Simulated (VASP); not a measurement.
VASP runs on TiAl (L1_0) share one base input (PBE GGA, plane waves, VASP's PBE PAW potentials (set 64)) and change the settings named in each case.

**KPOINTS**
```
Automatic mesh
0
Gamma
11 12 8
0 0 0
```

INCAR:
```
SYSTEM=TiAl
PREC=Accurate; ENCUT=400; LREAL=.FALSE.
LASPH=.TRUE.
EDIFF=1E-6; NELM=100; ALGO=Normal
LMAXMIX=4
ISMEAR=1; SIGMA=0.1
GGA=PE
ISIF=2
LWAVE=.FALSE.; LCHARG=.FALSE.
```

File POSCAR:
```
TiAl
1
    2.8725310000     0.0000000000     0.0000000000
    0.0000000000     2.8241150000     0.0000000000
    0.0000000000     0.0000000000     4.0770390000
Ti Al
1 1
Direct
  0.0000000000   0.0000000000   0.0000000000
  0.5149240000   0.5000000000   0.5000000000
```

POTCAR, in this order: Ti_sv Al (PBE.64 set). Program: vasp_std.

```
change        pressure (GPa)  electronic steps
------------  --------------  ----------------
base run               -2.32                13
EDIFF = 1E-2           -5.64                 9
EDIFF = 1E-3           -3.55                10
EDIFF = 1E-4           -2.68                11
EDIFF = 1E-5           -2.39                12
EDIFF = 1E-8           -2.31                17
```

Left out are runs that ran out of time, are held back, or changed the cell or the kind of run, fixed moments of cells without a moment, rows past the twelfth, gaps on odd meshes, pressures of charged cells and columns that move by less than the noise.

The compound is TiAl in the L1_0 structure. The cell was not relaxed at this level, it is distorted from the ideal structure. The electron count is odd and the run is not spin-polarised, which forces a metal.
